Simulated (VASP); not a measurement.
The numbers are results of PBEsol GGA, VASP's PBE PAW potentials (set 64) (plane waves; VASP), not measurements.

The input files of a VASP run:

### POSCAR
```
ZnO
1
    1.6189622466    -2.8041252995     0.0000000000
    1.6189622466     2.8041252995    -0.0000000000
   -0.0000000000     0.0000000000     5.2237711021
Zn O
2 2
Direct
  0.6666670000   0.3333330000   0.4410000000
  0.3333330000   0.6666670000  -0.0590000000
  0.6666670000   0.3333330000   0.9410000000
  0.3333330000   0.6666670000   0.4410000000
```

### KPOINTS
```
Automatic mesh
0
Gamma
9 9 5
0 0 0
```

INCAR:
```
SYSTEM  =  ZnO
PREC  =  Accurate; ENCUT  =  520; LREAL  =  .FALSE.
LASPH  =  .TRUE.
EDIFF  =  1E-7; NELM  =  100; ALGO  =  Normal
LMAXMIX  =  4
ISMEAR  =  0; SIGMA  =  0.01
GGA  =  PS
ISIF  =  2
LWAVE  =  .FALSE.; LCHARG  =  .FALSE.
DIPOL  =  0.123 0.137 0.151
LCALCPOL  =  .TRUE.
```

POTCAR, in this order: Zn O (PBE.64 set). Program: vasp_std.

What VASP printed:

OSZICAR:
```
       N       E                     dE             d eps       ncg     rms          rms(c)
DAV:   1     0.286120436026E+03    0.28612E+03   -0.19156E+04  1592   0.240E+03
DAV:   2     0.888530898071E+01   -0.27724E+03   -0.26597E+03  1668   0.443E+02
DAV:   3    -0.213171000853E+02   -0.30202E+02   -0.29995E+02  1824   0.155E+02
DAV:   4    -0.219187197931E+02   -0.60162E+00   -0.60074E+00  1788   0.232E+01
DAV:   5    -0.219232750330E+02   -0.45552E-02   -0.45551E-02  1818   0.196E+00    0.165E+01
DAV:   6    -0.187467175941E+02    0.31766E+01   -0.10844E+01  2888   0.762E+01    0.106E+01
DAV:   7    -0.189186168342E+02   -0.17190E+00   -0.28171E+00  1680   0.195E+01    0.608E+00
DAV:   8    -0.189233211951E+02   -0.47044E-02   -0.80386E-01  2154   0.803E+00    0.197E+00
DAV:   9    -0.188672992957E+02    0.56022E-01   -0.15255E-01  2480   0.654E+00    0.429E-01
DAV:  10    -0.188684164112E+02   -0.11171E-02   -0.48420E-02  1646   0.169E+00    0.140E-01
DAV:  11    -0.188683854891E+02    0.30922E-04   -0.18215E-03  2020   0.509E-01    0.359E-02
DAV:  12    -0.188684091789E+02   -0.23690E-04   -0.88680E-05  2312   0.171E-01    0.259E-02
DAV:  13    -0.188684065640E+02    0.26149E-05   -0.19703E-05  1986   0.490E-02    0.105E-02
DAV:  14    -0.188684059547E+02    0.60933E-06   -0.46734E-06  1760   0.192E-02    0.414E-03
DAV:  15    -0.188684056083E+02    0.34634E-06   -0.53302E-07  2168   0.829E-03    0.133E-03
DAV:  16    -0.188684055190E+02    0.89271E-07   -0.17717E-07  1048   0.403E-03
   1 F= -.18868406E+02 E0= -.18868406E+02  d E =-.610221E-14
```

OUTCAR:
```
------------------------ aborting loop because EDIFF is reached ----------------------------------------
  FORCE on cell =-STRESS in cart. coord.  units (eV):
  Direction    XX          YY          ZZ          XY          YZ          ZX
  --------------------------------------------------------------------------------------
  Total        3.8630820      3.8630832     -1.2720482      0.0000000      0.0000000     -0.0000000
  in kB      130.4957116    130.4957518    -42.9700503      0.0000000      0.0000000     -0.0000000
  external PRESSURE =      72.6738044 kB  Pullay stress =       0.0000000 kB
  volume of cell :       47.43
      direct lattice vectors                 reciprocal lattice vectors
     1.618962247 -2.804125299  0.000000000     0.308839815 -0.178308723  0.000000000
     1.618962247  2.804125299  0.000000000     0.308839815  0.178308723  0.000000000
     0.000000000  0.000000000  5.223771102     0.000000000  0.000000000  0.191432584
 POSITION                                       TOTAL-FORCE (eV/Angst)
 -----------------------------------------------------------------------------------
      1.61896     -0.93471      2.30368        -0.000000      0.000000     -0.000000
      1.61896      0.93471      4.91557         0.000000      0.000000     -0.000000
      1.61896     -0.93471      4.91557         0.000000     -0.000000      0.000000
      1.61896      0.93471      2.30368        -0.000000     -0.000000      0.000000
 -----------------------------------------------------------------------------------
    total drift:                               -0.000000      0.001627     -0.000373
  FREE ENERGIE OF THE ION-ELECTRON SYSTEM (eV)
  ---------------------------------------------------
  free  energy   TOTEN  =       -18.8684055190 eV

  energy  without entropy=      -18.8684055190  energy(sigma->0) =      -18.86840552

            Ionic dipole moment: p[ion]=(   -15.15349    -1.41328     7.52223 ) |e| Angst

 Total electronic dipole moment: p[elc]=(    -0.00001     0.00000    -4.57602 ) |e| Angst
```
(Selected blocks of OUTCAR.)

The compound is ZnO in the wurtzite structure. It was relaxed first.
